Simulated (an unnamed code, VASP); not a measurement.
# Nb (Nb(111)): VASP beside the unnamed code, part 2 of 2

One calculation is typed for both programs; each brings its own data sets and cutoff. How far apart do they land?

VASP 6.6.1 and the unnamed code.

So far: Starting point; the unnamed code: band structure, PBE.

## 3. VASP: band structure, PBE

Level of this step: PBE; plane waves and PAW (Nb_pv) (VASP).

The same cell, functional, mesh and smearing now go to VASP, with its own data sets and cutoff.

Lines of VASP's logs that name or quote its potential files are left out.

The input, INCAR:

```
SYSTEM = Nb
PREC = Normal
ENCUT = 300
EDIFF = 1E-06
NELM = 120
ISMEAR = -1
SIGMA = 0.1
LREAL = .FALSE.
ALGO = Fast
GGA = PE
NBANDS = 90
LORBIT = 11
LWAVE = .FALSE.
LCHARG = .TRUE.
IDIPOL = 3
LDIPOL = .TRUE.
DIPOL = 0.5 0.5 0.5
LVHAR = .TRUE.
LVACPOTAV = .TRUE.
LELF = .TRUE.
NEDOS = 1500
```

The input, POSCAR:

```
Nb
1.0
    4.6669047558      0.0000000000      0.0000000000
    2.3334523779      4.0416580756      0.0000000000
    0.0000000000      0.0000000000     27.5262794416
Nb
11
Direct
    0.6666666667      0.6666666667      0.3269602788
    0.0000000000      0.0000000000      0.3615682230
    0.3333333333      0.3333333333      0.3961761673
    0.6666666667      0.6666666667      0.4307841115
    0.0000000000      0.0000000000      0.4653920558
    0.3333333333      0.3333333333      0.5000000000
    0.6666666667      0.6666666667      0.5346079442
    0.0000000000      0.0000000000      0.5692158885
    0.3333333333      0.3333333333      0.6038238327
    0.6666666667      0.6666666667      0.6384317770
    0.0000000000      0.0000000000      0.6730397212
```

The input, KPOINTS:

```
Automatic mesh
0
Gamma
12 12 1
0 0 0
```

The input, KPOINTS_OPT:

```
Line mode
14
Line-mode
Reciprocal
  0.00000000   0.00000000   0.00000000 GAMMA
  0.00000000  -0.50000000   0.00000000 M

  0.00000000  -0.50000000   0.00000000 M
  0.33333333  -0.33333333   0.00000000 K

  0.33333333  -0.33333333   0.00000000 K
  0.00000000   0.00000000   0.00000000 GAMMA
```

PAW data sets: Nb_pv (PBE family, release 64).

Started as:

```sh
$ mpirun -np 4 vasp_std
```

Numbers of over 12 decimals in the logs are rounded to 6 here.

Log:

```text
[banner, memory and clock lines left out]
running    4 mpi-ranks, on    1 nodes
 distrk:  each k-point on    4 cores,    1 groups
 distr:  one band on    1 cores,    4 groups

 POSCAR found type information on POSCAR Nb
 POSCAR found :  1 types and      11 ions
 LDA part: xc-table for (Slater+PW92), standard interpolation
|                                                                             |
|           W    W    AA    RRRRR   N    N  II  N    N   GGGG   !!!           |
|           W    W   A  A   R    R  NN   N  II  NN   N  G    G  !!!           |
|           W    W  A    A  R    R  N N  N  II  N N  N  G       !!!           |
|           W WW W  AAAAAA  RRRRR   N  N N  II  N  N N  G  GGG   !            |
|           WW  WW  A    A  R   R   N   NN  II  N   NN  G    G                |
|           W    W  A    A  R    R  N    N  II  N    N   GGGG   !!!           |
|                                                                             |
|     The number of bands has been changed from the values supplied in        |
|     The orbitals not found in the WAVECAR file will be initialized with     |
|     random numbers, which is usually adequate. For correlated               |
|     calculations, however, you should redo the groundstate calculation.     |
|     I found NBANDS = 90. Now, NBANDS = 92.                                  |
|                                                                             |

 POSCAR, INCAR and KPOINTS ok, starting setup
 FFT: planning ... GRIDC
 FFT: planning ... GRID_SOFT
 FFT: planning ... GRID
 WAVECAR not read
 entering main loop
       N       E                     dE             d eps       ncg     rms          rms(c)
DAV:   1     0.107608951346E+04    0.10761E+04   -0.49466E+04  4360   0.816E+02
DAV:   2    -0.471721183153E+02   -0.11233E+04   -0.10701E+04  3772   0.477E+02
DAV:   3    -0.114008874631E+03   -0.66837E+02   -0.61962E+02  5024   0.104E+02
DAV:   4    -0.118019968931E+03   -0.40111E+01   -0.38887E+01  5240   0.280E+01
DAV:   5    -0.118179014678E+03   -0.15905E+00   -0.15744E+00  5576   0.561E+00    0.559E+01
RMM:   6    -0.160969860133E+03   -0.42791E+02   -0.90395E+01  5421   0.251E+01    0.361E+01
RMM:   7    -0.169320189015E+03   -0.83503E+01   -0.64845E+01  5426   0.274E+01    0.338E+01
RMM:   8    -0.115746400736E+03    0.53574E+02   -0.20323E+01  4663   0.209E+01    0.227E+01
RMM:   9    -0.107506450543E+03    0.82400E+01   -0.21852E+00  4179   0.852E+00    0.137E+01
RMM:  10    -0.106040147561E+03    0.14663E+01   -0.17559E+00  5319   0.347E+00    0.936E+00
RMM:  11    -0.106143077358E+03   -0.10293E+00   -0.28862E-01  5734   0.160E+00    0.102E+01
RMM:  12    -0.105650760769E+03    0.49232E+00   -0.23760E-01  5451   0.135E+00    0.913E+00
RMM:  13    -0.105099193699E+03    0.55157E+00   -0.66224E-01  5543   0.282E+00    0.568E+00
RMM:  14    -0.105038181495E+03    0.61012E-01   -0.25974E-01  5479   0.154E+00    0.414E+00
[...]
RMM:  29    -0.105025924382E+03   -0.43763E-05   -0.44137E-06  3932   0.548E-03    0.131E-03
RMM:  30    -0.105025931148E+03   -0.67661E-05   -0.22231E-06  3686   0.514E-03    0.219E-03
RMM:  31    -0.105025939207E+03   -0.80587E-05   -0.15203E-06  3600   0.397E-03    0.294E-03
RMM:  32    -0.105025944049E+03   -0.48417E-05   -0.76180E-07  3484   0.340E-03    0.992E-04
RMM:  33    -0.105025945359E+03   -0.13105E-05   -0.28876E-07  3371   0.219E-03    0.810E-04
RMM:  34    -0.105025947977E+03   -0.26176E-05   -0.17862E-07  2840   0.162E-03    0.975E-04
RMM:  35    -0.105025950042E+03   -0.20655E-05   -0.16051E-07  2991   0.145E-03    0.317E-04
RMM:  36    -0.105025950352E+03   -0.31010E-06   -0.90729E-08  2723   0.144E-03
|                                                                             |
|           W    W    AA    RRRRR   N    N  II  N    N   GGGG   !!!           |
|           W    W   A  A   R    R  NN   N  II  NN   N  G    G  !!!           |
|           W    W  A    A  R    R  N N  N  II  N N  N  G       !!!           |
|           W WW W  AAAAAA  RRRRR   N  N N  II  N  N N  G  GGG   !            |
|           WW  WW  A    A  R   R   N   NN  II  N   NN  G    G                |
|           W    W  A    A  R    R  N    N  II  N    N   GGGG   !!!           |
|                                                                             |
|     Did not find any points to average over, which means that no vacuum     |
|     field-free region was found. Please increase the size of  your cell     |
|     in the dimension of the dipole correction to obtain accurate            |
|     workfunction values.                                                    |
|                                                                             |

   1 F= -.10502595E+03 E0= -.10476514E+03  d E =-.521613E+00
 Start KPOINTS_OPT (optional k-point list driver)
k-point batch [1-19\42]
       N       E                     dE             ncg
DAV:   1    -0.188702767403E+05   -0.45207E+05     4384
DAV:   2    -0.388456002985E+05   -0.19975E+05     3696
DAV:   3    -0.401938660769E+05   -0.13483E+04     5224
DAV:   4    -0.402849941999E+05   -0.91128E+02     5088
DAV:   5    -0.402891732725E+05   -0.41791E+01     5808
DAV:   6    -0.402893346567E+05   -0.16138E+00     5400
DAV:   7    -0.402893426220E+05   -0.79654E-02     5848
DAV:   8    -0.402893429473E+05   -0.32530E-03     4744
DAV:   9    -0.402893429713E+05   -0.24006E-04     4736
DAV:  10    -0.402893429728E+05   -0.14750E-05     3544
DAV:  11    -0.402893429730E+05   -0.18234E-06     3344
[...]
k-point batch [39-42\42]
       N       E                     dE             ncg
DAV:   1     0.263201031548E+05   -0.40501E+04      936
DAV:   2     0.218064440465E+05   -0.45137E+04      776
DAV:   3     0.214962843561E+05   -0.31016E+03     1072
DAV:   4     0.214744853422E+05   -0.21799E+02     1032
DAV:   5     0.214733206174E+05   -0.11647E+01     1224
DAV:   6     0.214732851344E+05   -0.35483E-01     1112
DAV:   7     0.214732832406E+05   -0.18937E-02     1232
DAV:   8     0.214732831423E+05   -0.98299E-04      992
DAV:   9     0.214732831338E+05   -0.85747E-05     1008
DAV:  10     0.214732831333E+05   -0.48856E-06      752
```

OUTCAR, selected parts (step 3):

```text
ion  position               nearest neighbor table
   1  0.667  0.667  0.327-   4 2.86   2 2.86   2 2.86   2 2.86   3 3.30   3 3.30   3 3.30
   2  0.000  0.000  0.362-   1 2.86   1 2.86   1 2.86   3 2.86   3 2.86   3 2.86   5 2.86   4 3.30
                             4 3.30   4 3.30
   3  0.333  0.333  0.396-   6 2.86   4 2.86   4 2.86   4 2.86   2 2.86   2 2.86   2 2.86   1 3.30
                             5 3.30   1 3.30   5 3.30   5 3.30   1 3.30
   4  0.667  0.667  0.431-   7 2.86   1 2.86   3 2.86   3 2.86   3 2.86   5 2.86   5 2.86   5 2.86
                             6 3.30   2 3.30   6 3.30   2 3.30   2 3.30   6 3.30
   5  0.000  0.000  0.465-   8 2.86   6 2.86   6 2.86   6 2.86   4 2.86   4 2.86   4 2.86   2 2.86
                             7 3.30   7 3.30   7 3.30   3 3.30   3 3.30   3 3.30
   6  0.333  0.333  0.500-   3 2.86   9 2.86   7 2.86   5 2.86   7 2.86   5 2.86   5 2.86   7 2.86
                             4 3.30   8 3.30   4 3.30   8 3.30   8 3.30   4 3.30
   7  0.667  0.667  0.535-   4 2.86   6 2.86   6 2.86   6 2.86   8 2.86   8 2.86   8 2.86  10 2.86
                             5 3.30   5 3.30   5 3.30   9 3.30   9 3.30   9 3.30
   8  0.000  0.000  0.569-   5 2.86  11 2.86   9 2.86   9 2.86   9 2.86   7 2.86   7 2.86   7 2.86
                             6 3.30  10 3.30   6 3.30  10 3.30   6 3.30  10 3.30
   9  0.333  0.333  0.604-   6 2.86   8 2.86   8 2.86   8 2.86  10 2.86  10 2.86  10 2.86  11 3.30
                             7 3.30   7 3.30  11 3.30  11 3.30   7 3.30
  10  0.667  0.667  0.638-  11 2.86  11 2.86  11 2.86   9 2.86   9 2.86   9 2.86   7 2.86   8 3.30
                             8 3.30   8 3.30
  11  0.000  0.000  0.673-   8 2.86  10 2.86  10 2.86  10 2.86   9 3.30   9 3.30   9 3.30

  LATTYP: Found a hexagonal cell.
 ALAT       =     4.6669047558
 C/A-ratio  =     5.8981875315

 Subroutine GETGRP returns: Found 12 space group operations
 (whereof  6 operations were pure point group operations)

The static configuration has the point symmetry C_3v.
 The point group associated with its full space group is D_3d.

 Found     19 irreducible k-points:

   k-points           NKPTS =     19   k-points in BZ     NKDIM =     19   number of bands    NBANDS=     92

   dimension x,y,z NGX =    20 NGY =   20 NGZ =  120
   dimension x,y,z NGXF=    40 NGYF=   40 NGZF=  240

   ENCUT  =  300.0 eV  22.05 Ry    4.70 a.u.   6.59  6.59 38.87*2*pi/ulx,y,z

   NELECT =     121.0000    total number of electrons

 k-points in reciprocal lattice and weights: Automatic mesh
   0.00000000  0.00000000  0.00000000       0.007
   0.08333333  0.00000000  0.00000000       0.042
   0.16666667  0.00000000  0.00000000       0.042
   0.25000000  0.00000000  0.00000000       0.042
   0.33333333  0.00000000  0.00000000       0.042
   0.41666667  0.00000000  0.00000000       0.042
   0.50000000  0.00000000  0.00000000       0.021
   0.16666667  0.08333333  0.00000000       0.042
   0.25000000  0.08333333  0.00000000       0.083
[...]
-0.41666667  0.25000000  0.00000000       0.083
  -0.33333333  0.33333333  0.00000000       0.014

 dipolmoment           0.000000      0.000000     -0.000004 electrons x Angstroem

 average (electrostatic) potential at core
       1 -40.8033       2 -40.2016       3 -40.4213       4 -40.1755       5 -40.1185
       6 -40.1725       7 -40.1185       8 -40.1755       9 -40.4213      10 -40.2017
      11 -40.8033

 E-fermi :  -0.1184

 k-point     1 :       0.0000    0.0000    0.0000
  band No.  band energies     occupation
    ...
     58      -0.6955      1.99379
     59      -0.5271      1.96699
     60      -0.5271      1.96699
     61      -0.4055      1.89286
     62      -0.4055      1.89286
     63       0.0012      0.46444
     64       0.0012      0.46443
     65       0.0538      0.30329
     66       0.0848      0.23184
     67       0.9442      0.00005
    ...

 k-point     2 :       0.0833    0.0000    0.0000
  band No.  band energies     occupation
    ...
     58      -0.6448      1.98970
     59      -0.4565      1.93423
     60      -0.4510      1.93064
     61      -0.3275      1.78021
     62      -0.3273      1.77973
     63      -0.0021      0.47646
     64       0.0265      0.38055
     65       0.1059      0.19198
     66       0.1807      0.09573
     67       0.9542      0.00004
    ...

 k-point     3 :       0.1667    0.0000    0.0000
  band No.  band energies     occupation
    ...
     58      -0.3746      1.85675
     59      -0.3519      1.82348
     60      -0.3190      1.76293
     61      -0.1612      1.21096
     62      -0.0487      0.66533
     63       0.0090      0.43739
     64       0.0998      0.20280
     65       0.2243      0.06293
     66       0.4827      0.00489
     67       1.0314      0.00002
    ...

  Total       -6.3457073     -6.3457073     -6.3045667      0.0000000      0.0000000     -0.0000000
  in kB      -19.5818895    -19.5818895    -19.4549360      0.0000000      0.0000000     -0.0000000
  external PRESSURE =     -19.5395716 kB  Pullay stress =       0.0000000 kB

  energy-cutoff  :      300.00
  volume of cell :      519.20
      direct lattice vectors                 reciprocal lattice vectors
     4.666904756  0.000000000  0.000000000     0.214274782 -0.123711603  0.000000000
     2.333452378  4.041658076  0.000000000     0.000000000  0.247423206  0.000000000
     0.000000000  0.000000000 27.526279442     0.000000000  0.000000000  0.036328920

 POSITION                                       TOTAL-FORCE (eV/Angst)
 -----------------------------------------------------------------------------------
      4.66690      2.69444      9.00000        -0.000000      0.000000      1.516609
      0.00000      0.00000      9.95263        -0.000000      0.000000      0.054011
      2.33345      1.34722     10.90526         0.000000      0.000000     -1.149396
      4.66690      2.69444     11.85788         0.000000     -0.000000     -0.547237
      0.00000      0.00000     12.81051         0.000000      0.000000     -0.451685
      2.33345      1.34722     13.76314        -0.000000      0.000000     -0.000000
      4.66690      2.69444     14.71577        -0.000000     -0.000000      0.451685
      0.00000      0.00000     15.66840        -0.000000      0.000000      0.547237
      2.33345      1.34722     16.62102        -0.000000     -0.000000      1.149396
      4.66690      2.69444     17.57365         0.000000     -0.000000     -0.054011
      0.00000      0.00000     18.52628         0.000000      0.000000     -1.516609
 -----------------------------------------------------------------------------------
    total drift:                               -0.000001     -0.000001     -0.000776

  FREE ENERGIE OF THE ION-ELECTRON SYSTEM (eV)
  ---------------------------------------------------
  free  energy   TOTEN  =      -105.0259503524 eV

  energy  without entropy=     -104.5043369223  energy(sigma->0) =     -104.76514364

 vacuum level on the upper side and lower side of the slab         3.298         3.298

 total charge
# of ion       s       p       d       tot
------------------------------------------
    1        0.387   6.090   3.029   9.507
    2        0.431   6.212   3.133   9.776
    3        0.412   6.284   3.034   9.730
    4        0.420   6.315   3.102   9.836
    5        0.426   6.302   3.128   9.855
    6        0.432   6.313   3.102   9.847
    7        0.426   6.302   3.128   9.855
    8        0.420   6.315   3.102   9.836
    9        0.412   6.284   3.034   9.730
   10        0.431   6.212   3.133   9.776
   11        0.387   6.090   3.029   9.507
--------------------------------------------------
tot          4.584  68.719  33.952 107.255

[... 3 further parts left out ...]
```

## 4. Side by side

Known differences besides the PAW data sets themselves: the data sets hold 143 valence electrons in the unnamed code (default PAW (the set named soft_2) files) and 121 in VASP; the cutoff is 420 eV in the unnamed code and 300 eV in VASP (PREC = Normal); VASP leaves aspherical gradient terms in its spheres out (LASPH is not set), the unnamed code keeps them. Total energies have different zeros and are not compared.

Both answers:

```csv
quantity,unnamed code,VASP,difference
"work function, lower of the two faces (eV)",3.41,3.42,0.00
"work function, higher of the two faces (eV)",3.41,3.42,0.00
```

Forces on 10 of the 11 atoms, picked by the larger force of the two programs (eV/Å; atoms numbered as in POSCAR):

```csv
atom,"unnamed code x, y, z","VASP x, y, z"
Nb1,"0.000, 0.000, 1.624","0.000, 0.000, 1.517"
Nb2,"0.000, 0.000, 0.129","0.000, 0.000, 0.054"
Nb3,"0.000, 0.000, -1.102","0.000, 0.000, -1.149"
Nb4,"0.000, 0.000, -0.536","0.000, 0.000, -0.547"
Nb5,"0.000, 0.000, -0.446","0.000, 0.000, -0.452"
Nb7,"0.000, 0.000, 0.446","0.000, 0.000, 0.452"
Nb8,"0.000, 0.000, 0.536","0.000, 0.000, 0.547"
Nb9,"0.000, 0.000, 1.102","0.000, 0.000, 1.149"
Nb10,"0.000, 0.000, -0.129","0.000, 0.000, -0.054"
Nb11,"0.000, 0.000, -1.624","0.000, 0.000, -1.517"
```

The forces differ by 34 meV/Å r.m.s., which is 6.9 % of the r.m.s. force of 0.50 eV/Å (both taken over all components). Levels from 3 eV below to 2 eV above the Fermi level differ by 27 meV r.m.s. and 449 meV at most; each VASP level is matched to the nearest of the unnamed code, which flatters the figure a little.

## 5. Looking for the cause

The difference is large enough to ask for its cause, so further runs change the set-up of one program at a time, as the table lists.

```
                                    run  r.m.s. force difference (% of the r.m.s. force)
                               as above                                              6.9
The unnamed code's larger PAW set (cutoff 770 eV)                                              6.9
```

The further unnamed-code run took 2.5 min on 4 threads of Intel Xeon Platinum 8488C (Sapphire Rapids), shared host.

## 6. Outcome

| Quantity | Value |
| --- | --- |
| r.m.s. force difference (band structure, PBE) | 6.9 % of the r.m.s. force |

**Reading.** The r.m.s. force difference is 6.9 % of the r.m.s. force (band structure, PBE), beyond the 3 % picked in this series as the mark of a large difference. For band structure, PBE: no further run halves the r.m.s. force difference; only the unnamed code's side was varied. 1 further run on this material is not shown. How closely two codes agree says nothing of how well the functional describes the real material.

[Lines on the potential files, build, host, timing and source positions are cut from VASP's logs without a mark.]

[Logs are printed without paths, hosts, clocks, repeated set-up lines and the standing remarks that a program may print on its own settings, such as how far it seeks lower states.]

[Hosts, paths, dates, database ids (printed as entryN), source tags and the programs' standing remarks are cut or masked in the printed files.]
